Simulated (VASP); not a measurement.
# LuSb (R3m) in VASP: notebook

One crystal, LuSb, is run at these levels: HSE06, PBE, r2SCAN; tasks: single point.

All numbers are computed with VASP 6.6.1; they aren't measurements. Logs are shortened: lines on timing, memory, paths and dates and some standing lists are left out, and cuts for length are marked.

## 1. The cell of the first run

The structure is trigonal, space group R3m (No. 160). Conventional cell: a = 4.811 Å, b = 4.811 Å, c = 12.245 Å, α = 90.00°, β = 90.00°, γ = 120.00°. Lu (site symmetry 3m) is surrounded by 4 Sb at 2.98 to 3.00 Å. Around Sb (site symmetry 3m) lie 4 Lu at 2.98 to 3.00 Å.

The cell was built by a generator and needn't be a form met in nature.

## 2. Single point, HSE06 (shear_111 strain +3.9%)

Input file POSCAR:

```
LuSb
1.0
    0.0884530116      3.4904919199      3.4904919199
    3.4904919199      0.0884530116      3.4904919199
    3.4904919199      3.4904919199      0.0884530116
Lu Sb
1 1
Direct
    0.0023958663      0.0023958663      0.0023958663
    0.2476041337      0.2476041337      0.2476041337
```

Input file INCAR.step1:

```
  PREC = Accurate
  ENCUT = 520
  EDIFF = 1E-5
  ISMEAR = 0
  SIGMA = 0.01
  LREAL = False
  LASPH = True
  NELM = 100
  ALGO = Normal
  ISIF = 2
  LWAVE = True
  LCHARG = False
  NBANDS = 22
  GGA = PE
```

Input file INCAR.step2:

```
  PREC = Accurate
  ENCUT = 520
  EDIFF = 1E-6
  ISMEAR = 0
  SIGMA = 0.01
  LREAL = False
  LASPH = True
  NELM = 100
  ALGO = Normal
  ISIF = 2
  LWAVE = False
  LCHARG = False
  GGA = PE
  LHFCALC = True
  HFSCREEN = 0.2079
  PRECFOCK = Normal
  NBANDS = 22
  ISTART = 1
```

Input file KPOINTS:

```
regular mesh
0
Gamma
  4 4 4
```

Potentials or basis: VASP PAW PBE potentials, release 64 (Lu, Sb).

Run with:

```console
$ cat potpaw_PBE.64/Lu/POTCAR potpaw_PBE.64/Sb/POTCAR > POTCAR
$ cp INCAR.step1 INCAR
$ mpirun -np 1 vasp_std > vasp.out
$ cp INCAR.step2 INCAR
$ mpirun -np 1 vasp_std > vasp.out
```

OUTCAR:

```text
PREC = Accurate
   ENCUT = 520
   EDIFF = 1E-6
   ISMEAR = 0
   LREAL = False
   LASPH = True
   NELM = 100
   ISIF = 2
   GGA = PE
   LHFCALC = True
   HFSCREEN = 0.2079
   PRECFOCK = Normal
   ISTART = 1

 ion  position               nearest neighbor table
   1  0.002  0.002  0.002-   2 2.98   2 2.98   2 2.98   2 3.00
   2  0.248  0.248  0.248-   1 2.98   1 2.98   1 2.98   1 3.00

  LATTYP: Found a trigonal (rhomboedric) cell.
 ALAT       =     4.9370934386
 COS(alpha) =     0.5251725048

  Lattice vectors:

 A1 = (   0.0884530116,   3.4904919199,   3.4904919199)
 A2 = (   3.4904919199,   0.0884530116,   3.4904919199)
 A3 = (   3.4904919199,   3.4904919199,   0.0884530116)

Analysis of symmetry for initial positions (statically):
=====================================================================
 Subroutine PRICEL returns:
 Original cell was already a primitive cell.

 Routine SETGRP: Setting up the symmetry group for a
 trigonal (rhombohedral) supercell.

 Subroutine GETGRP returns: Found  6 space group operations
 (whereof  6 operations were pure point group operations)
 out of a pool of 12 trial point group operations.

The static configuration has the point symmetry C_3v.

Analysis of symmetry for dynamics (positions and initial velocities):
=====================================================================
 Subroutine PRICEL returns:
 Original cell was already a primitive cell.

 Routine SETGRP: Setting up the symmetry group for a
 trigonal (rhombohedral) supercell.

 Subroutine GETGRP returns: Found  6 space group operations
 (whereof  6 operations were pure point group operations)
 out of a pool of 12 trial point group operations.

The dynamic configuration has the point symmetry C_3v.

 Subroutine INISYM returns: Found  6 space group operations
 (whereof  6 operations are pure point group operations),
 and found     1 'primitive' translations

----------------------------------------------------------------------------------------

                                     Primitive cell

  volume of cell :      81.8207

  direct lattice vectors                    reciprocal lattice vectors
     0.088453012  3.490491920  3.490491920    -0.148809590  0.145131787  0.145131787
     3.490491920  0.088453012  3.490491920     0.145131787 -0.148809590  0.145131787
     3.490491920  3.490491920  0.088453012     0.145131787  0.145131787 -0.148809590

  length of vectors
     4.937093439  4.937093439  4.937093439     0.253516794  0.253516794  0.253516794

  position of ions in fractional coordinates (direct lattice)
     0.002395866  0.002395866  0.002395866
     0.247604134  0.247604134  0.247604134

  ion indices of the primitive-cell ions
   primitive index   ion index
                 1           1
                 2           2

----------------------------------------------------------------------------------------

 KPOINTS: regular mesh

Automatic generation of k-mesh.
 Grid dimensions read from file:
 generate k-points for:    4    4    4

 Generating k-lattice:

  Cartesian coordinates                     Fractional coordinates (reciprocal lattice)
    -0.037202398  0.036282947  0.036282947     0.250000000  0.000000000  0.000000000
     0.036282947 -0.037202398  0.036282947     0.000000000  0.250000000  0.000000000
     0.036282947  0.036282947 -0.037202398     0.000000000  0.000000000  0.250000000

  Length of vectors
     0.063379199  0.063379199  0.063379199

  Shift w.r.t. Gamma in fractional coordinates (k-lattice)
     0.000000000  0.000000000  0.000000000

 Subroutine IBZKPT returns following result:
 ===========================================

 Found     13 irreducible k-points:

 Following reciprocal coordinates:
            Coordinates               Weight
  0.000000  0.000000  0.000000      1.000000
  0.250000  0.000000 -0.000000      6.000000
  0.500000  0.000000 -0.000000      3.000000
  0.250000  0.250000 -0.000000      6.000000
  0.500000  0.250000 -0.000000     12.000000
 -0.250000  0.250000  0.000000      6.000000
  0.500000  0.500000 -0.000000      3.000000
  0.250000  0.250000  0.250000      2.000000
  0.500000  0.250000  0.250000      6.000000
 -0.250000  0.250000  0.250000      6.000000
  0.500000  0.500000  0.250000      6.000000
 -0.250000  0.500000  0.250000      6.000000
  0.500000  0.500000  0.500000      1.000000
   k-points           NKPTS =     13   k-points in BZ     NKDIM =     64   number of bands    NBANDS=     22
   number of dos      NEDOS =    301   number of ions     NIONS =      2
   total plane-waves  NPLWV =  64000
   dimension x,y,z NGX =    40 NGY =   40 NGZ =   40
   dimension x,y,z NGXF=    80 NGYF=   80 NGZF=   80
   ions per type =               1   1
   NGX,Y,Z   is equivalent  to a cutoff of  13.47, 13.47, 13.47 a.u.
   NGXF,Y,Z  is equivalent  to a cutoff of  26.94, 26.94, 26.94 a.u.
 SYSTEM =  unknown system
   PREC   = accura    normal or accurate (medium, high low for compatibility)
[... 27 lines left out ...]
     AMIX     =   0.40;   BMIX     =  1.00
     AMIX_MAG =   1.60;   BMIX_MAG =  1.00
  volume/ion in A,a.u.               =      40.91       276.08
  Fermi-wavevector in a.u.,A,eV,Ry     =   1.171730  2.214248 18.680127  1.372951
  Thomas-Fermi vector in A             =   2.308169
   LORBIT       =      0    0 simple, 1 ext, 2 COOP (PROOUT), +10 PAW based schemes
   GGA     = PE    functional components
   LHFCALC =     T    Hartree Fock is set to
   PRECFOCK=normal    Normal, Fast or Accurate (Low or Medium for compatibility)
   ENCUT4O =  -1.0   cutoff for four orbital integrals eV
   NKREDX  =     1    reduce k-point grid by
   NKREDY  =     1    reduce k-point grid by
   NKREDZ  =     1    reduce k-point grid by
   AEXX    =    0.2500 exact exchange contribution
   HFSCREEN=    0.2079 screening length (either q_TF or 0.3 A-1)
   HFSCREENC=   0.2079 screening length for correlation (either q_TF or 0.3 A-1)
   ENCUTFOCK=  -1.0 apply spherical cutoff to Coloumb kernel
   IVDW    =     0    specifies the selected vdW correction
   LEPSILON=     F    determine dielectric tensor
   LRPA    =     F    only Hartree local field effects (RPA)
 non-spin polarized calculation
 Gauss-broadening in eV      SIGMA  =   0.01
  energy-cutoff  :      520.00
  volume of cell :       81.82
 maximum number of plane-waves:      2220
 NGX is ok and might be reduce to    40
  NGX = 28; NGY = 28; NGZ = 28

 number of electron      30.0000001 magnetization

 Free energy of the ion-electron system (eV)
  ---------------------------------------------------
  ext. energy  EPLUGINS =         0.00000000
  ---------------------------------------------------
  free energy    TOTEN  =       -11.51423680 eV

  energy without entropy =      -11.51423680  energy(sigma->0) =      -11.51423680

 E-fermi :   0.9192     XC(G=0):  -6.9806

 val. band max:        0.8024730230   @ k =   0.5000   0.5000  -0.0000
 cond. band min:       3.0075008112   @ k =   0.5000   0.5000  -0.0000
 fundamental gap:      2.2050277882
 Fermi energy:         0.9191933566

 k-point     1 :       0.0000    0.0000    0.0000
  band No.  band energies     occupation
      1     -58.1779      2.00000
      2     -27.4529      2.00000
      3     -27.4529      2.00000
      4     -27.4479      2.00000
      5      -8.1265      2.00000
      6      -6.6894      2.00000
[... 14 lines left out ...]
     21       8.2180      0.00000
     22       8.7257      0.00000

 k-point     2 :       0.2500    0.0000   -0.0000
  band No.  band energies     occupation
      1     -58.1777      2.00000
      2     -27.4661      2.00000
      3     -27.4557      2.00000
      4     -27.4506      2.00000
      5      -7.7791      2.00000
      6      -6.6879      2.00000
[... 14 lines left out ...]
     21       7.7303      0.00000
     22       8.5079      0.00000

 k-point     3 :       0.5000    0.0000   -0.0000
  band No.  band energies     occupation
      1     -58.1776      2.00000
      2     -27.4795      2.00000
      3     -27.4585      2.00000
      4     -27.4532      2.00000
      5      -7.3768      2.00000
      6      -6.6869      2.00000
[... 14 lines left out ...]
     21       6.4197      0.00000
     22      10.5197      0.00000
[... 201 lines left out ...]
 k-point    12 :      -0.2500    0.5000    0.2500
  band No.  band energies     occupation
      1     -58.1775      2.00000
      2     -27.4745      2.00000
      3     -27.4667      2.00000
      4     -27.4610      2.00000
      5      -7.1239      2.00000
      6      -6.6861      2.00000
[... 14 lines left out ...]
     21       9.2162      0.00000
     22       9.7143      0.00000

 k-point    13 :       0.5000    0.5000    0.5000
  band No.  band energies     occupation
      1     -58.1776      2.00000
      2     -27.4720      2.00000
      3     -27.4574      2.00000
      4     -27.4574      2.00000
      5      -7.4226      2.00000
      6      -6.6865      2.00000
[... 14 lines left out ...]
     21       6.4868      0.00000
     22      10.3255      0.00000

------------------------ aborting loop because EDIFF is reached ----------------------------------------

  FORCE on cell =-STRESS in cart. coord.  units (eV):
  Direction    XX          YY          ZZ          XY          YZ          ZX
  --------------------------------------------------------------------------------------
  -------------------------------------------------------------------------------------
  Total       -0.5963101     -0.5963101     -0.5963101     -0.1671021     -0.1671021     -0.1671021
  in kB      -11.6766795    -11.6766795    -11.6766795     -3.2721186     -3.2721186     -3.2721186
  external PRESSURE =     -11.6766795 kB  Pullay stress =       0.0000000 kB

 VOLUME and BASIS-vectors are now :
 -----------------------------------------------------------------------------
  energy-cutoff  :      520.00
  volume of cell :       81.82
      direct lattice vectors                 reciprocal lattice vectors
     0.088453012  3.490491920  3.490491920    -0.148809590  0.145131787  0.145131787
     3.490491920  0.088453012  3.490491920     0.145131787 -0.148809590  0.145131787
     3.490491920  3.490491920  0.088453012     0.145131787  0.145131787 -0.148809590

 POSITION                                       TOTAL-FORCE (eV/Angst)
 -----------------------------------------------------------------------------------
      0.01694      0.01694      0.01694         0.001243      0.001243      0.001243
      1.75042      1.75042      1.75042        -0.001243     -0.001243     -0.001243
 -----------------------------------------------------------------------------------
    total drift:                               -0.000083     -0.000074     -0.000090

  FREE ENERGIE OF THE ION-ELECTRON SYSTEM (eV)
  ---------------------------------------------------
  free  energy   TOTEN  =       -11.5142368026 eV

  energy  without entropy=      -11.5142368026  energy(sigma->0) =      -11.51423680
```

It took 20 min on 1 thread of Intel Xeon 6975P-C (Granite Rapids), shared host; peak memory 0.36 GiB.

What came out:

```yaml
Free_energy: -11.5142 eV
Pressure: -1.2 GPa
Band_gap_on_the_k_mesh: 2.21 eV, direct
```

Forces in eV/Å, atoms in the order of the input:
```
Lu   0.001  0.001  0.001
Sb  -0.001 -0.001 -0.001
```

Stress tensor (GPa, compression positive):
```
-1.17 -0.33 -0.33
-0.33 -1.17 -0.33
-0.33 -0.33 -1.17
```

Levels at points of the mesh, in eV from the valence-band top:
| k point | band 11 | band 12 | band 13 | band 14 | band 15 | band 16 | band 17 | band 18 | band 19 | band 20 |
| --- | --- | --- | --- | --- | --- | --- | --- | --- | --- | --- |
| (0.00, 0.00, 0.00) | -7.48 | -7.42 | -0.51 | -0.31 | -0.31 | 3.34 | 4.11 | 4.11 | 7.27 | 7.42 |
| (0.50, 0.00, 0.00) | -7.48 | -7.42 | -2.21 | -0.24 | -0.17 | 3.54 | 4.20 | 4.45 | 5.33 | 5.54 |
| (0.50, 0.50, 0.00) | -7.48 | -7.42 | -2.37 | -0.18 | 0.00 | 2.21 | 3.19 | 4.88 | 4.90 | 4.97 |
| (0.50, 0.50, 0.50) | -7.48 | -7.43 | -2.35 | -0.07 | -0.07 | 3.57 | 4.30 | 4.30 | 5.52 | 5.52 |

Caveat: the PAW data sets were made with another functional, which shifts forces and pressure a little; spin-orbit coupling is left out, which moves the levels of the heavy elements.

## 3. Single point, PBE (epitaxial_111 strain -0.8%)

Input file INCAR:

```
SYSTEM = LuSb
PREC = Accurate ; ENCUT = 520
EDIFF = 1E-7 ; ISMEAR = -1
SIGMA = 0.02 ; LREAL = .FALSE.
LASPH = .TRUE. ; NELM = 100
ALGO = Fast ; ISIF = 2
LWAVE = .FALSE. ; LCHARG = .FALSE.
GGA = PE ; NBANDS = 22
```

Input file KPOINTS:

```
regular mesh
0
G
  6 6 6
  0 0 0
```

Input file POSCAR:

```
LuSb
1.0
    0.0386645501      3.4148479627      3.4148479627
    3.4148479627      0.0386645501      3.4148479627
    3.4148479627      3.4148479627      0.0386645501
Lu Sb
1 1
Direct
    0.0012140165      0.0012140165      0.0012140165
    0.2487859835      0.2487859835      0.2487859835
```

Potentials or basis: VASP PAW PBE potentials, release 64 (Lu, Sb).

Run with:

```console
$ cat potpaw_PBE.64/Lu/POTCAR potpaw_PBE.64/Sb/POTCAR > POTCAR
$ mpirun -np 1 vasp_std > vasp.out
```

Run time: 46 s. Hardware: 1 thread of Intel Xeon 6975P-C (Granite Rapids), shared host; peak memory 0.25 GiB.

The run converged. Its results:

```
Free energy            : -9.6524 eV
Pressure               : 1.0 GPa
Largest force          : 0.007 eV/Å
Band gap on the k mesh : 1.49 eV, direct
```

Forces in eV/Å, atoms in the order of the input:
```
Lu   0.004  0.004  0.004
Sb  -0.004 -0.004 -0.004
```

Stress tensor (GPa, compression positive):
```
 1.01 -0.09 -0.09
-0.09  1.01 -0.09
-0.09 -0.09  1.01
```

Levels at points of the mesh, in eV from the valence-band top:
| k point | band 12 | band 13 | band 14 | band 15 | band 16 | band 17 | band 18 | band 19 |
| --- | --- | --- | --- | --- | --- | --- | --- | --- |
| (0.00, 0.00, 0.00) | -4.53 | -0.49 | -0.40 | -0.40 | 2.80 | 3.15 | 3.15 | 6.67 |
| (0.50, 0.00, 0.00) | -4.54 | -2.13 | -0.26 | -0.23 | 2.78 | 3.35 | 3.45 | 4.60 |
| (0.50, 0.50, 0.00) | -4.54 | -2.29 | -0.08 | 0.00 | 1.49 | 2.42 | 3.85 | 3.96 |
| (0.50, 0.50, 0.50) | -4.55 | -2.19 | -0.19 | -0.19 | 2.78 | 3.38 | 3.38 | 4.68 |

Caveat: spin-orbit coupling is left out, which moves the levels of the heavy elements.

## 4. Single point, PBE (epitaxial_xy strain -4.0%)

Input file INCAR:

```
PREC = Accurate
ENCUT = 520
EDIFF = 1E-6
ISMEAR = -1
SIGMA = 0.02
LREAL = F
LASPH = T
NELM = 100
ALGO = Normal
ISIF = 2
LWAVE = F
LCHARG = F
GGA = PE
NBANDS = 22
```

Input file KPOINTS:

```
Automatic mesh
0
Gamma
  6 6 6
```

Input file POSCAR:

```
LuSb
1.0
    0.0000000000      3.2649367403      3.6053035432
    3.2649367403      0.0000000000      3.6053035432
    3.2649367403      3.2649367403      0.0000000000
Lu Sb
1 1
Direct
    0.0000000000      0.0000000000      0.0000000000
    0.2500000000      0.2500000000      0.2500000000
```

Run with:

```console
$ cat potpaw_PBE.64/Lu/POTCAR potpaw_PBE.64/Sb/POTCAR > POTCAR
$ mpirun -np 1 vasp_std > vasp.out
```

Run time: 20 s. Hardware: 1 thread of Intel Xeon 6975P-C (Granite Rapids), shared host; peak memory 0.24 GiB.

It converged, with:

```yaml
Free_energy: -9.6304 eV
Pressure: 1.6 GPa
Band_gap_on_the_k_mesh: 1.12 eV, direct
```

Stress tensor (GPa, compression positive):
```
1.82 0.00 0.00
0.00 1.82 0.00
0.00 0.00 1.04
```

Levels at points of the mesh, in eV from the valence-band top:
| k point | band 13 | band 14 | band 15 | band 16 | band 17 | band 18 |
| --- | --- | --- | --- | --- | --- | --- |
| (0.00, 0.00, 0.00) | -0.80 | -0.61 | -0.61 | 2.31 | 2.93 | 3.19 |
| (0.50, 0.00, 0.00) | -2.43 | -0.71 | -0.26 | 2.56 | 3.14 | 3.14 |
| (0.50, 0.50, 0.00) | -2.80 | 0.00 | 0.00 | 1.12 | 2.28 | 3.67 |
| (0.50, 0.00, 0.50) | -2.47 | -0.48 | -0.36 | 1.29 | 2.10 | 3.66 |

Caveat: spin-orbit coupling is left out, which moves the levels of the heavy elements. A k mesh can miss the band edges.

## 5. Single point, r2SCAN (epitaxial_111 strain -0.8%)

Input file POSCAR:

```
LuSb
1.0
    0.0386645501      3.4148479627      3.4148479627
    3.4148479627      0.0386645501      3.4148479627
    3.4148479627      3.4148479627      0.0386645501
Lu Sb
1 1
Direct
    0.0012140165      0.0012140165      0.0012140165
    0.2487859835      0.2487859835      0.2487859835
```

Input file INCAR.step1:

```
SYSTEM = LuSb
PREC     = Accurate       ! precision mode
ENCUT    = 520            ! plane-wave cutoff, eV
ISMEAR   = 0              ! smearing method
SIGMA    = 0.01           ! smearing width, eV
LREAL    = .False.        ! projectors in reciprocal space
LASPH    = .True.         ! aspherical terms in the spheres
NELM     = 100            ! most SCF steps
NBANDS   = 22             ! bands
GGA      = PE             ! functional
ALGO     = Normal         ! electronic algorithm
EDIFF    = 1E-4           ! SCF threshold, eV
LWAVE    = .True.         ! write WAVECAR
LCHARG   = .False.        ! write CHGCAR
```

Input file INCAR.step2:

```
SYSTEM = LuSb
PREC     = Accurate       ! precision mode
ENCUT    = 520            ! plane-wave cutoff, eV
EDIFF    = 1E-6           ! SCF threshold, eV
ISMEAR   = 0              ! smearing method
SIGMA    = 0.01           ! smearing width, eV
LREAL    = .False.        ! projectors in reciprocal space
LASPH    = .True.         ! aspherical terms in the spheres
NELM     = 100            ! most SCF steps
ALGO     = Normal         ! electronic algorithm
ISIF     = 2              ! what is computed and relaxed
LWAVE    = .False.        ! write WAVECAR
LCHARG   = .True.         ! write CHGCAR
METAGGA  = R2SCAN         ! meta-GGA
LMIXTAU  = .True.       
LELF     = .True.         ! ELF
LVHAR    = .True.       
NBANDS   = 22             ! bands
ISTART   = 1
```

Input file KPOINTS:

```
Automatic mesh
0
Gamma
  6 6 6
  0 0 0
```

Run with:

```console
$ cat potpaw_PBE.64/Lu/POTCAR potpaw_PBE.64/Sb/POTCAR > POTCAR
$ cp INCAR.step1 INCAR
$ mpirun -np 1 vasp_std > vasp.out
$ cp INCAR.step2 INCAR
$ mpirun -np 1 vasp_std > vasp.out
```

It took 82 s on 1 thread of Intel Xeon 6975P-C (Granite Rapids), shared host; peak memory 0.26 GiB.

The run converged. Its results:

```
Free energy            : -65.1833 eV
Pressure               : 0.5 GPa
Largest force          : 0.005 eV/Å
Band gap on the k mesh : 1.79 eV, direct
```

Forces in eV/Å, atoms in the order of the input:
```
Lu   0.003  0.003  0.003
Sb  -0.003 -0.003 -0.003
```

Stress tensor (GPa, compression positive):
```
 0.46 -0.11 -0.11
-0.11  0.46 -0.11
-0.11 -0.11  0.46
```

Levels at points of the mesh, in eV from the valence-band top:
```tsv
k point	band 13	band 14	band 15	band 16	band 17	band 18
(0.00, 0.00, 0.00)	-0.48	-0.38	-0.38	3.42	3.57	3.57
(0.50, 0.00, 0.00)	-2.10	-0.24	-0.21	3.23	3.77	3.89
(0.50, 0.50, 0.00)	-2.25	-0.08	0.00	1.79	2.89	4.34
(0.50, 0.50, 0.50)	-2.17	-0.16	-0.16	3.22	3.82	3.82
```

Caveat: the PAW data sets were made with another functional, which shifts forces and pressure a little; spin-orbit coupling is left out, which moves the levels of the heavy elements. A k mesh can miss the band edges.

## 6. Summary

| level | cell | k mesh | smearing | exchange at q = 0 | grid for exact exchange (PRECFOCK) | screening parameter | gap on the mesh (eV) | pressure (GPa) | largest force (eV/Å) |
| --- | --- | --- | --- | --- | --- | --- | --- | --- | --- |
| HSE06 | shear_111 strain +3.9% | 4 × 4 × 4 | gaussian 0.01 eV | truncated | Normal | 0.2079 1/A | 2.21 | -1.2 | - |
| PBE | epitaxial_111 strain -0.8% | 6 × 6 × 6 | fermi-dirac 0.02 eV | - | - | - | 1.49 | 1.0 | 0.01 |
| PBE | epitaxial_xy strain -4.0% | 6 × 6 × 6 | fermi-dirac 0.02 eV | - | - | - | 1.12 | 1.6 | - |
| r2SCAN | epitaxial_111 strain -0.8% | 6 × 6 × 6 | gaussian 0.01 eV | - | - | - | 1.79 | 0.5 | 0.01 |

Alike in all rows: task single point; potentials or basis VASP PAW PBE potentials, release 64 (Lu, Sb); no spin polarisation; cutoff (eV) 520.

Caveats: spin-orbit coupling is left out, which moves the levels of the heavy elements; the PAW data sets were made with another functional, which shifts forces and pressure a little (some runs).

Total energies depend on the potentials used, so only differences within one code and one set of settings carry meaning.
